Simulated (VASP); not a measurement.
A cell of BN (wurtzite) near equilibrium:

```yaml
crystal:
  lattice:
    - [1.27756, -2.21280, 0.00000]
    - [1.27756, 2.21280, 0.00000]
    - [0.00000, 0.00000, 4.22543]
  atoms:
    - { symbol: B, position: [0.66667, 0.33333, 0.50024] }
    - { symbol: B, position: [0.33333, 0.66667, 0.00024] }
    - { symbol: N, position: [0.66667, 0.33333, 0.87476] }
    - { symbol: N, position: [0.33333, 0.66667, 0.37476] }
```

These are PBE GGA, VASP's PBE PAW potentials (set 64) (plane waves; VASP 6.6.1) values and carry that method's errors.

| run | ΔE (meV/atom) | σxx | σyy | σzz | largest shear component, with its sign (GPa) |
|---|---|---|---|---|---|
| as it is | 0.0 | -0.30 | -0.30 | -0.30 | 0.00 |
| after one change | 1.7 | 5.45 | 5.45 | 5.52 | 0.00 |
Stress is in GPa, positive when the cell is compressed.

Name the change that produced these shifts.
(A) isotropic strain of +2.0 %
(B) isotropic strain of +4.0 % with the ions relaxed
(C) isotropic strain of -0.5 %

C, isotropic strain of -0.5 %

The compound is BN in the wurtzite structure, a metastable high-pressure form.
